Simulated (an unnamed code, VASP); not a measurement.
# Cross-check of GeCl2 between VASP and the unnamed code

One calculation is typed for both programs; each brings its own data sets. How far apart do they land? The cell is generated by rule, not measured, and may not be a known phase. The cell is taken from a series of runs on this material, whose earlier steps may have relaxed, scaled, displaced or heated it; both programs get it as it stands.

Main program and level: unnamed code; plane waves, with VASP 6.6.1 beside it; r2SCAN.

The structure was built from a prototype and need not be the compound's stable phase.

### Step 1. The structure

It takes space group P4_32_12 (No. 96, tetragonal). The conventional cell has a = 6.321 Å, b = 6.321 Å, c = 7.890 Å, α = 90.00°, β = 90.00°, γ = 90.00°. Nearest to Ge lie 4 Cl at 2.28 to 2.69 Å. Nearest to Cl lie 2 Ge at 2.28 to 2.69 Å. Farther neighbours and most contacts between anions are not listed.

Coordinates:

```xyz
12
Lattice="6.3208 0.0000 0.0000 0.0000 6.3208 0.0000 0.0000 0.0000 7.8905" Properties=species:S:1:pos:R:3 pbc="T T T"
Ge    6.1449    0.1759    0.0000
Ge    0.1759    6.1449    3.9452
Ge    3.3363    3.3363    1.9726
Ge    2.9845    2.9845    5.9179
Cl    1.8229    1.9524    7.5839
Cl    1.9524    1.8229    4.2519
Cl    4.3684    4.4979    0.3066
Cl    4.4979    4.3684    3.6386
Cl    5.1128    1.3375    1.6660
Cl    4.9833    1.2080    6.2245
Cl    1.3375    5.1128    2.2792
Cl    1.2080    4.9833    5.6112
```

### Step 2. VASP: single point, r2SCAN, pair 1

With cell and atoms fixed, the geometry can't cause a difference; cores, projectors, grids and the points listed under the comparison can.

Lines of VASP's logs that name or quote its potential files are left out.

Contents of INCAR:

```
SYSTEM = GeCl2
PREC = Accurate
ENCUT = 550
EDIFF = 1E-06
NELM = 120
ISMEAR = 0
SIGMA = 0.02
LREAL = .FALSE.
ALGO = Normal
METAGGA = R2SCAN
LASPH = .TRUE.
NBANDS = 69
LORBIT = 11
LWAVE = .FALSE.
LCHARG = .FALSE.
ISIF = 2
GGA_COMPAT = .FALSE.
EFERMI = MIDGAP
LMIXTAU = .TRUE.
KPAR = 2
```

Contents of POSCAR:

```
GeCl2
1.0
    6.3207850091      0.0000000000      0.0000000000
    0.0000000000      6.3207850091      0.0000000000
    0.0000000000      0.0000000000      7.8904741693
Ge Cl
4 8
Direct
    0.9721752999      0.0278247001      0.0000000000
    0.0278247001      0.9721752999      0.5000000000
    0.5278247001      0.5278247001      0.2500000000
    0.4721752999      0.4721752999      0.7500000000
    0.2884000443      0.3088877759      0.9611406422
    0.3088877759      0.2884000443      0.5388593578
    0.6911122241      0.7115999557      0.0388593578
    0.7115999557      0.6911122241      0.4611406422
    0.8088877759      0.2115999557      0.2111406422
    0.7884000443      0.1911122241      0.7888593578
    0.2115999557      0.8088877759      0.2888593578
    0.1911122241      0.7884000443      0.7111406422
```

Contents of KPOINTS:

```
Automatic mesh
0
Gamma
4 4 4
0 0 0
```

Potentials, in the order of the species: Ge_d and Cl (PBE family, release 64).

Started as:

```
$ mpirun -np 2 vasp_std
```

Numbers of over 12 decimals in the logs are rounded to 6 here.

Output:

```text
[banner, memory and clock lines left out]
running    2 mpi-ranks, on    1 nodes
 distrk:  each k-point on    1 cores,    2 groups
 distr:  one band on    1 cores,    1 groups

 POSCAR found type information on POSCAR GeCl
 POSCAR found :  2 types and      12 ions
|                                                                             |
|               ----> ADVICE to this user running VASP <----                  |
|                                                                             |
|     You enforced a specific xc type in the INCAR file but a different       |
|     [... a line on the potential file left out ...]
|     I HOPE YOU KNOW WHAT YOU ARE DOING!                                     |
|                                                                             |

 LDA part: xc-table for (None), standard interpolation
 POSCAR, INCAR and KPOINTS ok, starting setup
 FFT: planning ... GRIDC
 FFT: planning ... GRID_SOFT
 FFT: planning ... GRID
 WAVECAR not read
 entering main loop
       N       E                     dE             d eps       ncg     rms          rms(c)
DAV:   1     0.149051384823E+04    0.14905E+04   -0.49321E+04  3420   0.305E+03
DAV:   2     0.230062391541E+03   -0.12605E+04   -0.11921E+04  2532   0.969E+02
DAV:   3    -0.102043117585E+03   -0.33211E+03   -0.31729E+03  2900   0.248E+02
DAV:   4    -0.133620703409E+03   -0.31578E+02   -0.31032E+02  2984   0.908E+01
DAV:   5    -0.134977920836E+03   -0.13572E+01   -0.13500E+01  3040   0.180E+01    0.161E+01
DAV:   6    -0.124497772376E+03    0.10480E+02   -0.47012E+00  3463   0.137E+01    0.116E+01
DAV:   7    -0.106494233314E+03    0.18004E+02   -0.56658E+00  2912   0.894E+00    0.253E+00
DAV:   8    -0.112745158568E+03   -0.62509E+01   -0.30021E+00  2759   0.737E+00    0.187E+00
DAV:   9    -0.113257250952E+03   -0.51209E+00   -0.32012E-01  3096   0.260E+00    0.121E+00
DAV:  10    -0.112910557542E+03    0.34669E+00   -0.11617E+00  2518   0.483E+00    0.111E+00
DAV:  11    -0.113239803375E+03   -0.32925E+00   -0.11596E+00  2494   0.519E+00    0.579E-01
DAV:  12    -0.113407342445E+03   -0.16754E+00   -0.10858E-01  2638   0.169E+00    0.401E-01
DAV:  13    -0.113401423263E+03    0.59192E-02   -0.61641E-03  2944   0.428E-01    0.270E-01
DAV:  14    -0.113409965052E+03   -0.85418E-02   -0.55315E-03  2534   0.428E-01    0.160E-01
DAV:  15    -0.113408663246E+03    0.13018E-02   -0.12941E-03  2900   0.217E-01    0.129E-01
DAV:  16    -0.113409803458E+03   -0.11402E-02   -0.93103E-04  2643   0.154E-01    0.117E-01
DAV:  17    -0.113410987992E+03   -0.11845E-02   -0.93306E-04  2524   0.170E-01    0.709E-02
DAV:  18    -0.113410846788E+03    0.14120E-03   -0.83537E-05  2960   0.466E-02    0.343E-02
DAV:  19    -0.113410963890E+03   -0.11710E-03   -0.36651E-05  2256   0.376E-02    0.200E-02
DAV:  20    -0.113410997709E+03   -0.33819E-04   -0.69534E-06  2276   0.154E-02    0.112E-02
DAV:  21    -0.113411034544E+03   -0.36835E-04   -0.21371E-05  2241   0.295E-02    0.397E-03
DAV:  22    -0.113411037656E+03   -0.31116E-05   -0.31475E-06  2198   0.111E-02    0.123E-03
DAV:  23    -0.113411037998E+03   -0.34254E-06   -0.51550E-07  1649   0.410E-03
   1 F= -.11341104E+03 E0= -.11341104E+03  d E =0.000000E+00
```

From OUTCAR (step 2):

```text
ion  position               nearest neighbor table
   1  0.972  0.028  0.000-   9 2.28  10 2.28   5 2.69   7 2.69
   2  0.028  0.972  0.500-  11 2.28  12 2.28   6 2.69   8 2.69
   3  0.528  0.528  0.250-   7 2.28   8 2.28   9 2.69  11 2.69
   4  0.472  0.472  0.750-   5 2.28   6 2.28  10 2.69  12 2.69
   5  0.288  0.309  0.961-   4 2.28   1 2.69
   6  0.309  0.288  0.539-   4 2.28   2 2.69
   7  0.691  0.712  0.039-   3 2.28   1 2.69
   8  0.712  0.691  0.461-   3 2.28   2 2.69
   9  0.809  0.212  0.211-   1 2.28   3 2.69
  10  0.788  0.191  0.789-   1 2.28   4 2.69
  11  0.212  0.809  0.289-   2 2.28   3 2.69
  12  0.191  0.788  0.711-   2 2.28   4 2.69

  LATTYP: Found a simple tetragonal cell.
 ALAT       =     6.3207850091
 C/A-ratio  =     1.2483376919

 Subroutine GETGRP returns: Found  8 space group operations
 (whereof  2 operations were pure point group operations)

The static configuration has the point symmetry C_2 .
 The point group associated with its full space group is D_4 .

 Found     18 irreducible k-points:

   k-points           NKPTS =     18   k-points in BZ     NKDIM =     18   number of bands    NBANDS=     69

   dimension x,y,z NGX =    48 NGY =   48 NGZ =   60
   dimension x,y,z NGXF=    96 NGYF=   96 NGZF=  120

   ENCUT  =  550.0 eV  40.42 Ry    6.36 a.u.  12.09 12.09 15.09*2*pi/ulx,y,z

   NELECT =     112.0000    total number of electrons

 k-points in reciprocal lattice and weights: Automatic mesh
   0.00000000  0.00000000  0.00000000       0.016
   0.25000000  0.00000000  0.00000000       0.062
   0.50000000  0.00000000  0.00000000       0.031
   0.25000000  0.25000000  0.00000000       0.062
   0.50000000  0.25000000  0.00000000       0.062
   0.50000000  0.50000000  0.00000000       0.016
   0.00000000  0.00000000  0.25000000       0.031
   0.25000000  0.00000000  0.25000000       0.125
   0.50000000  0.00000000  0.25000000       0.062
[...]
0.50000000  0.25000000  0.50000000       0.062
   0.50000000  0.50000000  0.50000000       0.016

 average (electrostatic) potential at core
       1 -82.4455       2 -82.4455       3 -82.4455       4 -82.4455       5 -97.0311
       6 -97.0311       7 -97.0311       8 -97.0311       9 -97.0311      10 -97.0311
      11 -97.0311      12 -97.0311

 E-fermi :   2.9063

 k-point     1 :       0.0000    0.0000    0.0000
  band No.  band energies     occupation
    ...
     52      -0.7452      2.00000
     53      -0.4359      2.00000
     54       0.2954      2.00000
     55       0.2954      2.00000
     56       1.7857      2.00000
     57       4.4635      0.00000
     58       4.4704      0.00000
     59       4.4704      0.00000
     60       5.1581      0.00000
     61       6.6129      0.00000
    ...

 k-point     2 :       0.2500    0.0000    0.0000
  band No.  band energies     occupation
    ...
     52      -0.7357      2.00000
     53      -0.4841      2.00000
     54       0.3356      2.00000
     55       0.4487      2.00000
     56       1.4150      2.00000
     57       4.3226      0.00000
     58       4.3843      0.00000
     59       4.8129      0.00000
     60       4.9244      0.00000
     61       5.9852      0.00000
    ...

 k-point     3 :       0.5000    0.0000    0.0000
  band No.  band energies     occupation
    ...
     52      -0.7662      2.00000
     53       0.0740      2.00000
     54       0.0740      2.00000
     55       0.7883      2.00000
     56       0.7883      2.00000
     57       4.0097      0.00000
     58       4.0097      0.00000
     59       5.5271      0.00000
     60       5.5271      0.00000
     61       5.6386      0.00000
    ...

  Total        6.4855069      6.4855069     12.1106630      0.0000000     -0.0000000     -0.0000000
  in kB       32.9616823     32.9616823     61.5507517      0.0000000     -0.0000000     -0.0000000
  external PRESSURE =      42.4913721 kB  Pullay stress =       0.0000000 kB

  energy-cutoff  :      550.00
  volume of cell :      315.24
      direct lattice vectors                 reciprocal lattice vectors
     6.320785009  0.000000000  0.000000000     0.158208197  0.000000000  0.000000000
     0.000000000  6.320785009  0.000000000     0.000000000  0.158208197  0.000000000
     0.000000000  0.000000000  7.890474169     0.000000000  0.000000000  0.126735096

 POSITION                                       TOTAL-FORCE (eV/Angst)
 -----------------------------------------------------------------------------------
      6.14491      0.17587      0.00000         0.447948     -0.447948     -0.000000
      0.17587      6.14491      3.94524        -0.447948      0.447948     -0.000000
      3.33627      3.33627      1.97262        -0.447948     -0.447948     -0.000000
      2.98452      2.98452      5.91786         0.447948      0.447948     -0.000000
      1.82291      1.95241      7.58386        -0.331876     -0.138778      0.469535
      1.95241      1.82291      4.25186        -0.138778     -0.331876     -0.469535
      4.36837      4.49787      0.30662         0.138778      0.331876     -0.469535
      4.49787      4.36837      3.63862         0.331876      0.138778      0.469535
      5.11281      1.33748      1.66600        -0.138778      0.331876      0.469535
      4.98331      1.20798      6.22447        -0.331876      0.138778     -0.469535
      1.33748      5.11281      2.27924         0.331876     -0.138778     -0.469535
      1.20798      4.98331      5.61124         0.138778     -0.331876      0.469535
 -----------------------------------------------------------------------------------
    total drift:                                0.000000     -0.000000      0.000000

  FREE ENERGIE OF THE ION-ELECTRON SYSTEM (eV)
  ---------------------------------------------------
  free  energy   TOTEN  =      -113.4110379983 eV

  energy  without entropy=     -113.4110379983  energy(sigma->0) =     -113.41103800

 total charge
# of ion       s       p       d       tot
------------------------------------------
    1        1.369   0.678  10.060  12.107
    2        1.369   0.678  10.060  12.107
    3        1.369   0.678  10.060  12.107
    4        1.369   0.678  10.060  12.107
    5        1.616   3.552   0.000   5.167
    6        1.616   3.552   0.000   5.167
    7        1.616   3.552   0.000   5.167
    8        1.616   3.552   0.000   5.167
    9        1.616   3.552   0.000   5.167
   10        1.616   3.552   0.000   5.167
   11        1.616   3.552   0.000   5.167
   12        1.616   3.552   0.000   5.167
--------------------------------------------------
tot         18.403  31.124  40.239  89.766

[... 3 further parts left out ...]
```

The run ends at a pressure of 4.25 GPa, with forces up to 0.63 eV/Å.

### Step 3. The unnamed code: single point, r2SCAN, pair 1

The unnamed code runs on its default PAW (the set named soft_2) files.

The same cell, functional, mesh and smearing now go to the unnamed code, which takes its cutoff from its data sets.

Contents of input.yaml:

```yaml
crystal:
  lattice:
    - [6.3207850091, 0.0, 0.0]
    - [0.0, 6.3207850091, 0.0]
    - [0.0, 0.0, 7.8904741693]
  atoms:
    - { symbol: Ge, position: [-0.0278247001, 0.0278247001, 0.0] }
    - { symbol: Ge, position: [0.0278247001, -0.0278247001, 0.5] }
    - { symbol: Ge, position: [0.5278247001, 0.5278247001, 0.25] }
    - { symbol: Ge, position: [0.4721752999, 0.4721752999, 0.75] }
    - { symbol: Cl, position: [0.2884000443, 0.3088877759, -0.0388593578] }
    - { symbol: Cl, position: [0.3088877759, 0.2884000443, 0.5388593578] }
    - { symbol: Cl, position: [0.6911122241, 0.7115999557, 0.0388593578] }
    - { symbol: Cl, position: [0.7115999557, 0.6911122241, 0.4611406422] }
    - { symbol: Cl, position: [0.8088877759, 0.2115999557, 0.2111406422] }
    - { symbol: Cl, position: [0.7884000443, 0.1911122241, 0.7888593578] }
    - { symbol: Cl, position: [0.2115999557, 0.8088877759, 0.2888593578] }
    - { symbol: Cl, position: [0.1911122241, 0.7884000443, 0.7111406422] }
kpoints:
  mp_grid: { grid: [4, 4, 4] }
hamiltonian:
  xc: r2scan
scf:
  occupations: { method: gaussian, width: 0.02 }
output:
  forces: true
  stress: true
  eigenvalues: true
```

Started as:

```
$ dft run input.yaml --threads 8 --pin off --max-ram 14336MiB --backend cpu --events-out ev --progress --plain --runs-dir out
```

Output:

```text
Engine: dft, aarch64-unknown-linux-gnu
Pseudopotentials: kind: paw
Pseudopotential: Ge, paw, valence charge 14, recommended cutoff 500 eV (meta_gga), Ge.paw
Pseudopotential: Cl, paw, valence charge 7, recommended cutoff 500 eV (meta_gga), Cl.paw
Functional definition: r2SCAN
  parameter k0 = 0.174
  parameter k1 = 0.065
  parameter a1 = 4.9479
  exchange = r2scan_x(k0 = k0, k1 = k1, a1 = a1)
  correlation = r2scan_c
Crystal: 12 atoms, lattice volume = 315.243 Å³
Basis set: ecut = 500 eV, 8073 PW (Γ), exchange–correlation on 192×192×240 points (64 copies of the dense FFT grid, shifted against one another)
Bands: 68, of which v1, the nominal top of the filled ones, is band 56 counted from 1 (55 counted from 0)
Symmetry: 8 space group operations
Space group: P43212 (ITA 96), of the structure as read, at distance tolerance 6.8e-5 Å
k-points: 18 of 64
Non-local potential: Ge, projectors of the file, l = 0: 2, l = 1: 2, l = 2: 3, l = 3: 1
Non-local potential: Cl, projectors of the file, l = 0: 2, l = 1: 2, l = 2: 2
PAW form: soft (Blöchl's): semilocal exchange-correlation on the pseudo side does not see the compensation charge
PAW frozen core: Ge, regenerated for the run's functional (the file was generated under x = pbe(κ = 0.804, μ = 0.219515), c = pbe(β = 0.066725))
PAW frozen core: Cl, regenerated for the run's functional (the file was generated under x = pbe(κ = 0.804, μ = 0.219515), c = pbe(β = 0.066725))
PAW one-centre angular grid: Ge, 590 points (default); XC on 160 Gauss nodes
PAW one-centre angular grid: Cl, 302 points (default); XC on 160 Gauss nodes
Initial density: superposition of atomic densities (neutral atoms: chi_scale 0, normalization atom), corrected by the library's trained network
Initial wavefunctions: pseudopotential atomic-orbital guess
Functional: x = r2scan, c = r2scan; τ floored in thin density (d = 2e-4 eV/Å³)
SCF iter   1: F=—  HF=-25889.406905 eV  |F-HF|=—  |Δ(HF+E_count)|=         —  Δρ=5.36e-3  dr2=5.76e-2  dr2_τ=3.75e-2  ethr=1.77e-3  ⟨swp⟩=6.3  Hψ=4834  notcnv=0  defer=1
preconditioner: auto → Resta (q_TF=auto, 2.296 Å⁻¹)  ε∞=3.5  [insulator: Δε(μ)=2.160 eV  Ē_g=11.150 eV  σ=0.020 eV  W_gap=1.00  n_scr=64 (ndim 8)  ℏωp=17.7 eV  f_vac=0.139  D(μ)=0.00/eV (n_scr^D=0)  ε∞_Penn≈3.5]
SCF iter   2: F=—  HF=-25889.471185 eV  |F-HF|=—  |Δ(HF+E_count)|=   6.43e-2  Δρ=2.55e-3  dr2=1.59e-2  dr2_τ=3.71e-4  ethr=5.14e-5  ⟨swp⟩=2.7  Hψ=2536  notcnv=0  defer=142
SCF iter   3: F=—  HF=-25889.470131 eV  |F-HF|=—  |Δ(HF+E_count)|=   1.05e-3  Δρ=1.04e-3  dr2=2.31e-3  dr2_τ=5.37e-5  ethr=1.42e-5  ⟨swp⟩=2.1  Hψ=1659  notcnv=0  defer=88
automatic band count: iteration 3 solves 65 bands in place of 68: the levels show a gap, and the empty bands left out lie too high to hold charge; the band table lists the bands solved (type scf.n_extra_bands for more)
SCF iter   4: F=—  HF=-25889.470384 eV  |F-HF|=—  |Δ(HF+E_count)|=   2.53e-4  Δρ=1.55e-4  dr2=6.12e-5  dr2_τ=6.55e-6  ethr=2.06e-6  ⟨swp⟩=2.0  Hψ=2090  notcnv=0  defer=88
SCF iter   5: F=—  HF=-25889.470548 eV  |F-HF|=—  |Δ(HF+E_count)|=   1.64e-4  Δρ=4.61e-5  dr2=7.69e-6  dr2_τ=5.66e-7  ethr=5.47e-8  ⟨swp⟩=2.0  Hψ=1874  notcnv=0  defer=88
SCF iter   6: F=—  HF=-25889.470553 eV  |F-HF|=—  |Δ(HF+E_count)|=   5.08e-6  Δρ=1.22e-5  dr2=6.04e-7  dr2_τ=3.85e-8  ethr=6.87e-9  ⟨swp⟩=2.0  Hψ=1586  notcnv=0  defer=88
SCF iter   7: F=-25889.470553 eV  HF=-25889.470553 eV  |F-HF|=3.32e-8  |Δ(HF+E_count)|=   3.85e-7  Δρ=2.69e-6  dr2=3.63e-8  dr2_τ=1.32e-9  ethr=8.93e-11  ⟨swp⟩=10.4  Hψ=5057  notcnv=0
SCF 1 converged in 7 iterations: F = -25889.470553 eV  dr2 = 3.63e-8
  greatest PAW one-centre occupation: 0.998 electrons in one spin orbital (limit 2), on the Ge atom at site 2 (counted from 0), in its partial waves of l = 2
SCF converged after 7 iterations
Free energy (F): -25889.470553 eV
Harris-Foulkes:  -25889.470553 eV  (|F-HF|=3.32e-8)
Internal energy: -25889.470553 eV  (E = F + TS)
E sigma→0 (E₀):  -25889.470553 eV
Fermi energy:    4.703833 eV
--- Per-component energies (eV) ---
  E_band       = -1093.428591
  E_kinetic    = 1725.184881
  E_local      = -13718.821011  (includes V_loc(G=0)·N_el)
  E_nonlocal   = 1884.529970
  E_hartree    = 5751.054038
  E_xc         = -1107.400286
  E_vxc        = -1346.840970  (∫ρ·V_xc dr)
  E_paw        = -13440.344419  (= ΣΔE_a)
  E_vpaw       = -1211.881276  (= ΣTr[D̂ρ^β])
  E_aug_tail   = 0.000363  (compensation charges beyond the density's cutoff)
  E_vtau       = 72.287187  (kinetic-family band-sum trace: ∫τ·v_τ [+ j·A + Jᵃ·Aᵃ] dr)
  E_ewald      = -6978.239772
  E_core_change = -5.434317  (= ΣΔE_core)
  E_smearing   = -0.000000  (= −TS)
  E_closure    = 0.000000  (closes the sum)
  Σ components = -25889.470553   (vs F -25889.470553, Δ=0.00e0)
--- Forces (eV/Å), atoms counted from 1 ---
  atom   1  Ge     0.44124031    -0.44124031     0.00000000
  atom   2  Ge    -0.44124031     0.44124031     0.00000000
  atom   3  Ge    -0.44124031    -0.44124031     0.00000000
  atom   4  Ge     0.44124031     0.44124031     0.00000000
  atom   5  Cl    -0.33118547    -0.13761457     0.47322280
  atom   6  Cl    -0.13761457    -0.33118547    -0.47322280
  atom   7  Cl     0.13761457     0.33118547    -0.47322280
  atom   8  Cl     0.33118547     0.13761457     0.47322280
  atom   9  Cl    -0.13761457     0.33118547     0.47322280
  atom  10  Cl    -0.33118547     0.13761457    -0.47322280
  atom  11  Cl     0.33118547    -0.13761457    -0.47322280
  atom  12  Cl     0.13761457    -0.33118547     0.47322280
  max |Σ_I F_I| component: 1.67e-16 eV/Å
--- Stress (GPa, compression-positive) ---
        3.361802       0.000000       0.000000
        0.000000       3.361802       0.000000
        0.000000       0.000000       6.261645
  P = ⅓ Tr σ = 4.3284 GPa (43.284 kbar)
--- Band table (eV; the first three rows and the last of 18) ---
  k-point 0: bands = [... 52 lower, 1.3768, 2.0948, 2.0948, 3.5833, 6.2538, 6.2706, 6.2706, 6.9520, ... 5 higher]
  k-point 1: bands = [... 52 lower, 1.3379, 1.6728, 2.8118, 3.6020, 6.2572, 6.3635, 6.5658, 6.9556, ... 5 higher]
  k-point 2: bands = [... 52 lower, 1.4939, 1.4939, 3.3954, 3.3954, 6.3674, 6.3674, 6.9060, 6.9060, ... 5 higher]
  k-point 17: bands = [... 52 lower, 2.2496, 2.2496, 2.2496, 2.2496, 7.0689, 7.0689, 7.0689, 7.0689, ... 5 higher]
```

Wall time 14 s (8 threads of Arm Neoverse N1, shared host); peak memory 1.7 GiB.

In the SCF lines HF is the Harris–Foulkes energy and dr2 the Hartree energy of the density residual, in eV; the loop may stop once dr2 is under the threshold and the program's other checks hold. Hψ counts applications of the Hamiltonian.

The run ends at a pressure of 4.33 GPa, with forces up to 0.62 eV/Å.

### Step 4. Differences

Known differences besides the potentials themselves: VASP keeps PBE cores, the unnamed code makes them for the functional; the cutoff is 500 eV in the unnamed code and 550 eV in VASP. Total energies have different zeros and are not compared.

Compared:

| quantity | unnamed code | VASP | difference |
| --- | --- | --- | --- |
| pressure (GPa) | 4.33 | 4.25 | +0.08 |
| gap on the k mesh (eV) | 2.204 | 2.207 | -0.003 |

Forces on 7 of the 12 atoms, those with the largest forces and the largest differences (eV/Å; atoms numbered as in POSCAR):

| atom | unnamed code x, y, z | VASP x, y, z |
| --- | --- | --- |
| Ge1 | 0.441, -0.441, 0.000 | 0.448, -0.448, 0.000 |
| Ge2 | -0.441, 0.441, 0.000 | -0.448, 0.448, 0.000 |
| Ge3 | -0.441, -0.441, 0.000 | -0.448, -0.448, 0.000 |
| Ge4 | 0.441, 0.441, 0.000 | 0.448, 0.448, 0.000 |
| Cl5 | -0.331, -0.138, 0.473 | -0.332, -0.139, 0.470 |
| Cl7 | 0.138, 0.331, -0.473 | 0.139, 0.332, -0.470 |
| Cl12 | 0.138, -0.331, 0.473 | 0.139, -0.332, 0.470 |

The forces differ by 3.7 meV/Å r.m.s., which is 1.0 % of the r.m.s. force of 0.350 eV/Å (both taken over all components). A gap on the mesh is an upper bound, since the band edges may lie between its points.

(Part 1 of 2 ends here.)

[Lines on the potential files, build, host, timing and source positions are cut from VASP's logs without a mark.]

[Logs are printed without paths, hosts, clocks, repeated set-up lines and the standing remarks that a program may print on its own settings, such as how far it seeks lower states.]

[Hosts, paths, dates, database ids (printed as entryN), source tags and the programs' standing remarks are cut or masked in the printed files.]

[VASP runs that did not converge can be left out without a line of their own.]
